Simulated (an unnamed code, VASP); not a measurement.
# In3GaP4: VASP beside the unnamed code

Aim: how closely do two programs agree when they are given the same cell, functional and k mesh? The cell is generated by rule, not measured, and may not be a known phase. The cell is taken from a series of runs on this material, whose earlier steps may have relaxed, scaled, displaced or heated it; both programs get it as it stands.

Main program and level: unnamed code; plane waves, with VASP 6.6.1 beside it; r2SCAN.

The structure was built from a prototype and need not be the compound's stable phase.

**1. The structure**

Symmetry: Amm2, No. 38, orthorhombic system. The conventional cell has a = 4.040 Å, b = 8.091 Å, c = 11.457 Å, α = 90.00°, β = 90.00°, γ = 90.00°. Nearest to In lie 4 P at 2.49 to 2.54 Å. Nearest to In lie 4 P at 2.48 to 2.51 Å. Nearest to Ga lie 4 P at 2.37 to 2.41 Å. P has 1 Ga at 2.37 Å and 3 In at 2.51 Å nearest. P has 4 In at 2.48 to 2.49 Å nearest. Nearest to P lie 2 Ga at 2.41 Å and 2 In at 2.54 Å. It derives from GaP. Farther neighbours are not listed.

As a file:

```
In Ga P
1.0
     0.00000    5.72133   -5.72133
     5.72835    5.71707   -0.00426
     5.72835    0.00426   -5.71707
In Ga P
6 2 8
Direct
  0.00084 0.00008 0.00008
  0.00095 0.49905 0.99905
  0.49901 0.00008 0.00008
  0.00084 0.50008 0.50008
  0.00095 0.99905 0.49905
  0.49901 0.50008 0.50008
  0.50003 0.49997 0.99997
  0.50003 0.99997 0.49997
  0.85854 0.38047 0.88047
  0.87508 0.87492 0.87492
  0.38503 0.86497 0.86497
  0.38053 0.38047 0.88047
  0.85854 0.88047 0.38047
  0.87508 0.37492 0.37492
  0.38503 0.36497 0.36497
  0.38053 0.88047 0.38047
```

**2. VASP: single point, r2SCAN**

A single point takes one fixed geometry, so differences don't come from the geometry; what else differs is listed under the comparison.

Lines of VASP's logs that name or quote its potential files are left out.

Input file INCAR:

```
SYSTEM = In3GaP4
PREC = Accurate
ENCUT = 440
EDIFF = 1E-06
NELM = 120
ISMEAR = 0
SIGMA = 0.01
LREAL = .FALSE.
ALGO = Normal
METAGGA = R2SCAN
LASPH = .TRUE.
NBANDS = 89
LORBIT = 11
LWAVE = .FALSE.
LCHARG = .FALSE.
ISIF = 2
GGA_COMPAT = .FALSE.
EFERMI = MIDGAP
LMIXTAU = .TRUE.
KPAR = 4
```

Input file POSCAR:

```
In3GaP4
1.0
    0.0000000000      5.7213290320     -5.7213290320
    5.7283515580      5.7170704609     -0.0042585711
    5.7283515580      0.0042585711     -5.7170704609
In Ga P
6 2 8
Direct
    0.0008364401      0.0000788403      0.0000788403
    0.0009457035      0.4990542965      0.9990542965
    0.4990058793      0.0000788403      0.0000788403
    0.0008364401      0.5000788403      0.5000788403
    0.0009457035      0.9990542965      0.4990542965
    0.4990058793      0.5000788403      0.5000788403
    0.5000326115      0.4999673885      0.9999673885
    0.5000326115      0.9999673885      0.4999673885
    0.8585354847      0.3804661351      0.8804661351
    0.8750773538      0.8749226462      0.8749226462
    0.3850342821      0.8649657179      0.8649657179
    0.3805322451      0.3804661351      0.8804661351
    0.8585354847      0.8804661351      0.3804661351
    0.8750773538      0.3749226462      0.3749226462
    0.3850342821      0.3649657179      0.3649657179
    0.3805322451      0.8804661351      0.3804661351
```

Input file KPOINTS:

```
Automatic mesh
0
Gamma
4 4 4
0 0 0
```

The projector-augmented-wave data sets are In_d, Ga_d and P (PBE family, release 64).

Command:

```bash
$ mpirun -np 4 vasp_std
```

Numbers of over 12 decimals in the logs are rounded to 6 here.

The program printed:

```text
[banner, memory and clock lines left out]
running    4 mpi-ranks, on    1 nodes
 distrk:  each k-point on    1 cores,    4 groups
 distr:  one band on    1 cores,    1 groups

 POSCAR found type information on POSCAR InGaP
 POSCAR found :  3 types and      16 ions
|                                                                             |
|               ----> ADVICE to this user running VASP <----                  |
|                                                                             |
|     You enforced a specific xc type in the INCAR file but a different       |
|     [... a line on the potential file left out ...]
|     I HOPE YOU KNOW WHAT YOU ARE DOING!                                     |
|                                                                             |

 LDA part: xc-table for (None), standard interpolation
 POSCAR, INCAR and KPOINTS ok, starting setup
 FFT: planning ... GRIDC
 FFT: planning ... GRID_SOFT
 FFT: planning ... GRID
 WAVECAR not read
 entering main loop
       N       E                     dE             d eps       ncg     rms          rms(c)
DAV:   1     0.137947447591E+04    0.13795E+04   -0.57229E+04  3260   0.186E+03
DAV:   2     0.440932535735E+02   -0.13354E+04   -0.12888E+04  3236   0.545E+02
DAV:   3    -0.237030993287E+03   -0.28112E+03   -0.26452E+03  3619   0.232E+02
DAV:   4    -0.261190225552E+03   -0.24159E+02   -0.23786E+02  4049   0.672E+01
DAV:   5    -0.262338614339E+03   -0.11484E+01   -0.11438E+01  4791   0.148E+01    0.231E+01
DAV:   6    -0.244822491528E+03    0.17516E+02   -0.14147E+01  4584   0.387E+01    0.112E+01
DAV:   7    -0.232278394684E+03    0.12544E+02   -0.38086E+00  3525   0.982E+00    0.561E+00
DAV:   8    -0.235745893984E+03   -0.34675E+01   -0.41159E+00  3434   0.843E+00    0.363E+00
DAV:   9    -0.236157238612E+03   -0.41134E+00   -0.56650E-01  3639   0.388E+00    0.162E+00
DAV:  10    -0.236119634068E+03    0.37605E-01   -0.20509E-01  4596   0.188E+00    0.303E-01
DAV:  11    -0.236132669873E+03   -0.13036E-01   -0.73403E-02  3863   0.141E+00    0.368E-01
DAV:  12    -0.236144445676E+03   -0.11776E-01   -0.98600E-03  4001   0.483E-01    0.210E-01
DAV:  13    -0.236139497813E+03    0.49479E-02   -0.68936E-03  3783   0.366E-01    0.105E-01
DAV:  14    -0.236142222967E+03   -0.27252E-02   -0.28953E-03  3960   0.322E-01    0.515E-02
DAV:  15    -0.236144822399E+03   -0.25994E-02   -0.12578E-03  3543   0.155E-01    0.477E-02
DAV:  16    -0.236144953843E+03   -0.13144E-03   -0.90767E-05  4840   0.443E-02    0.280E-02
DAV:  17    -0.236144974863E+03   -0.21020E-04   -0.20349E-05  3351   0.234E-02    0.262E-02
DAV:  18    -0.236145030353E+03   -0.55490E-04   -0.10664E-04  3496   0.453E-02    0.342E-02
DAV:  19    -0.236145061235E+03   -0.30882E-04   -0.17467E-05  3311   0.192E-02    0.262E-02
DAV:  20    -0.236145055825E+03    0.54100E-05   -0.37417E-06  3000   0.151E-02    0.136E-02
DAV:  21    -0.236145056763E+03   -0.93835E-06   -0.54264E-07  2079   0.394E-03
   1 F= -.23614506E+03 E0= -.23614506E+03  d E =0.000000E+00
```

Parts of OUTCAR (step 2):

```text
ion  position               nearest neighbor table
   1  0.001  0.000  0.000-  10 2.49   9 2.51  13 2.51  11 2.54
   2  0.001  0.499  0.999-  10 2.48  14 2.48  12 2.51   9 2.51
   3  0.499  0.000  0.000-  10 2.49  12 2.51  16 2.51  11 2.54
   4  0.001  0.500  0.500-  14 2.49  13 2.51   9 2.51  15 2.54
   5  0.001  0.999  0.499-  10 2.48  14 2.48  13 2.51  16 2.51
   6  0.499  0.500  0.500-  14 2.49  16 2.51  12 2.51  15 2.54
   7  0.500  0.500  1.000-   9 2.37  12 2.37  11 2.41  15 2.41
   8  0.500  1.000  0.500-  13 2.37  16 2.37  15 2.41  11 2.41
   9  0.859  0.380  0.880-   7 2.37   2 2.51   4 2.51   1 2.51
  10  0.875  0.875  0.875-   2 2.48   5 2.48   3 2.49   1 2.49
  11  0.385  0.865  0.865-   7 2.41   8 2.41   1 2.54   3 2.54
  12  0.381  0.380  0.880-   7 2.37   2 2.51   3 2.51   6 2.51
  13  0.859  0.880  0.380-   8 2.37   5 2.51   1 2.51   4 2.51
  14  0.875  0.375  0.375-   2 2.48   5 2.48   4 2.49   6 2.49
  15  0.385  0.365  0.365-   7 2.41   8 2.41   4 2.54   6 2.54
  16  0.381  0.880  0.380-   8 2.37   5 2.51   6 2.51   3 2.51

  LATTYP: Found a body centered orthorhombic cell.
 ALAT       =     8.0791360538
 B/A-ratio  =     1.0014908844
 C/A-ratio  =     1.4180604262

 Subroutine GETGRP returns: Found  4 space group operations
 (whereof  2 operations were pure point group operations)

The static configuration has the point symmetry C_1h.
 The point group associated with its full space group is C_2v.

 Found     18 irreducible k-points:

   k-points           NKPTS =     18   k-points in BZ     NKDIM =     18   number of bands    NBANDS=     89

   dimension x,y,z NGX =    56 NGY =   56 NGZ =   56
   dimension x,y,z NGXF=   112 NGYF=  112 NGZF=  112

   ENCUT  =  440.0 eV  32.34 Ry    5.69 a.u.  13.84 13.84 13.84*2*pi/ulx,y,z

   NELECT =     144.0000    total number of electrons

 k-points in reciprocal lattice and weights: Automatic mesh
   0.00000000  0.00000000  0.00000000       0.016
   0.25000000  0.00000000  0.00000000       0.062
   0.50000000  0.00000000  0.00000000       0.031
   0.00000000  0.25000000  0.00000000       0.062
   0.25000000  0.25000000 -0.00000000       0.062
   0.50000000  0.25000000  0.00000000       0.125
  -0.25000000  0.25000000 -0.00000000       0.125
   0.00000000  0.50000000  0.00000000       0.031
   0.25000000  0.50000000 -0.00000000       0.125
[...]
0.50000000 -0.25000000  0.25000000       0.031
   0.00000000  0.50000000  0.50000000       0.016

 average (electrostatic) potential at core
       1-101.1007       2-101.0445       3-101.1007       4-101.1007       5-101.0445
       6-101.1007       7 -69.6763       8 -69.6763       9 -85.6630      10 -85.4576
      11 -85.8596      12 -85.6630      13 -85.6630      14 -85.4576      15 -85.8596
      16 -85.6630

 E-fermi :   5.7820

 k-point     1 :       0.0000    0.0000    0.0000
  band No.  band energies     occupation
    ...
     68       4.2428      2.00000
     69       4.2619      2.00000
     70       5.1387      2.00000
     71       5.1548      2.00000
     72       5.2088      2.00000
     73       6.3552      0.00000
     74       6.8691      0.00000
     75       6.9327      0.00000
     76       7.0251      0.00000
     77       7.1064      0.00000
    ...

 k-point     2 :       0.2500    0.0000    0.0000
  band No.  band energies     occupation
    ...
     68       3.8680      2.00000
     69       4.1464      2.00000
     70       4.2681      2.00000
     71       4.9661      2.00000
     72       5.0079      2.00000
     73       6.8370      0.00000
     74       7.3481      0.00000
     75       7.3659      0.00000
     76       7.4908      0.00000
     77       7.6383      0.00000
    ...

 k-point     3 :       0.5000    0.0000    0.0000
  band No.  band energies     occupation
    ...
     68       3.3852      2.00000
     69       4.3461      2.00000
     70       4.4594      2.00000
     71       4.6919      2.00000
     72       4.7041      2.00000
     73       6.9805      0.00000
     74       7.7038      0.00000
     75       7.7231      0.00000
     76       7.7901      0.00000
     77       7.8797      0.00000
    ...

  Total        7.0288550      6.9622467      6.9622467      0.0000000     -0.0050134      0.0000000
  in kB       30.0738243     29.7888325     29.7888325      0.0000000     -0.0214505      0.0000000
  external PRESSURE =      29.8838297 kB  Pullay stress =       0.0000000 kB

  energy-cutoff  :      440.00
  volume of cell :      374.46
      direct lattice vectors                 reciprocal lattice vectors
     0.000000000  5.721329032 -5.721329032    -0.087285146  0.087392282 -0.087392282
     5.728351558  5.717070461 -0.004258571     0.087285146  0.087522574  0.087522574
     5.728351558  0.004258571 -5.717070461     0.087285146 -0.087522574 -0.087522574

 POSITION                                       TOTAL-FORCE (eV/Angst)
 -----------------------------------------------------------------------------------
      0.00090      0.00524     -0.00524        -0.002864      0.008349     -0.008349
      8.58169      2.86279     -5.71920        -0.006269      0.000000     -0.000000
      0.00090      2.85543     -2.85543        -0.002864     -0.008349      0.008349
      5.72925      2.86590     -2.86590        -0.002864      0.008349     -0.008349
      8.58169      5.71920     -2.86279        -0.006269      0.000000     -0.000000
      5.72925      5.71609     -5.71609        -0.002864     -0.008349      0.008349
      8.59215      5.72346     -8.57986        -0.007605      0.000000     -0.000000
      8.59215      8.57986     -5.72346        -0.007605      0.000000     -0.000000
      7.22306      7.09087     -9.94727         0.027615     -0.023847      0.023847
     10.02373     10.01233    -10.01233         0.000626     -0.000000     -0.000000
      9.90966      7.15166     -7.15166        -0.036253      0.000000     -0.000000
      7.22306      4.35605     -7.21246         0.027615      0.023847     -0.023847
      7.22306      9.94727     -7.09087         0.027615     -0.023847      0.023847
      4.29538      7.15166     -7.15166         0.000626     -0.000000     -0.000000
      4.18130      4.29100     -4.29100        -0.036253      0.000000     -0.000000
      7.22306      7.21246     -4.35605         0.027615      0.023847     -0.023847
 -----------------------------------------------------------------------------------
    total drift:                               -0.008172      0.000010     -0.000011

  FREE ENERGIE OF THE ION-ELECTRON SYSTEM (eV)
  ---------------------------------------------------
  free  energy   TOTEN  =      -236.1450567634 eV

  energy  without entropy=     -236.1450567634  energy(sigma->0) =     -236.14505676

 total charge
# of ion       s       p       d       tot
------------------------------------------
    1        0.822   0.845   9.907  11.574
    2        0.824   0.866   9.911  11.601
    3        0.822   0.845   9.907  11.574
    4        0.822   0.845   9.907  11.574
    5        0.824   0.866   9.911  11.601
    6        0.822   0.845   9.907  11.574
    7        0.824   0.787  10.014  11.625
    8        0.824   0.787  10.014  11.625
    9        1.014   1.536   0.000   2.551
   10        1.015   1.562   0.000   2.577
   11        1.015   1.507   0.000   2.522
   12        1.014   1.536   0.000   2.551
   13        1.014   1.536   0.000   2.551
   14        1.015   1.562   0.000   2.577
   15        1.015   1.507   0.000   2.522
   16        1.014   1.536   0.000   2.551
--------------------------------------------------
tot         14.702  18.969  79.479 113.149

[... 3 further parts left out ...]
```

The run ends at a pressure of 2.99 GPa, with forces up to 0.044 eV/Å.

(Part 1 of 2 ends here.)

[Lines on the potential files, build, host, timing and source positions are cut from VASP's logs without a mark.]

[Logs are printed without paths, hosts, clocks, repeated set-up lines and the standing remarks that a program may print on its own settings, such as how far it seeks lower states.]

[Hosts, paths, dates, database ids (printed as entryN), source tags and the programs' standing remarks are cut or masked in the printed files.]

[VASP runs that did not converge can be left out without a line of their own.]
